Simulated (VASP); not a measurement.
```
Al3Pt2
1.0
    4.20714     0.00000     0.00000
   -2.10357     3.64349     0.00000
    0.00000     0.00000     5.18896
Al Pt
3 2
Direct
  0.00000   0.00000   0.00000
  0.33333   0.66667   0.64683
  0.66667   0.33333   0.35317
  0.33333   0.66667   0.16613
  0.66667   0.33333   0.83387
```

The base run (VASP): PBE GGA, plane waves, VASP's PBE PAW potentials (set 64). Run with 400 eV cut-off, 8×8×6 Γ-centred mesh, first-order Methfessel-Paxton smearing of 0.10 eV, potentials Al Pt, PREC = Accurate, LASPH = .TRUE., LREAL = .FALSE.

One setting is varied; ΔE counts from the base run. The base run took about 80 core-seconds. Times come from single runs on busy shared machines, so they are rough: good to a factor of about 2.

Pressures at a finite cut-off, here 400 eV, hold a Pulay part, which wasn't tested here.

```tsv
setting	cost over the base run	electronic steps	ΔE (meV/atom)	pressure (GPa)
PREC = Normal	about 1/2, within the timing noise	13	0.0	3.75
PREC = Low	within a factor of 2	13	-0.1	3.76
LASPH = .FALSE.	within a factor of 2	13	0.1	3.75
ADDGRID = .TRUE.	within a factor of 2	13	0.0	3.75
PREC = Single	within a factor of 2	13	-0.2	3.75
base run	reference	13	0.0	3.75
LREAL = Auto	within a factor of 2	13	-0.3	3.74
```

Left out are runs that failed, have no time on record or changed the cell.

The structure comes from a computed database's Al3Pt2 entry (P-3m1); how it stands against other phases isn't given here. The cell was not relaxed at this level.
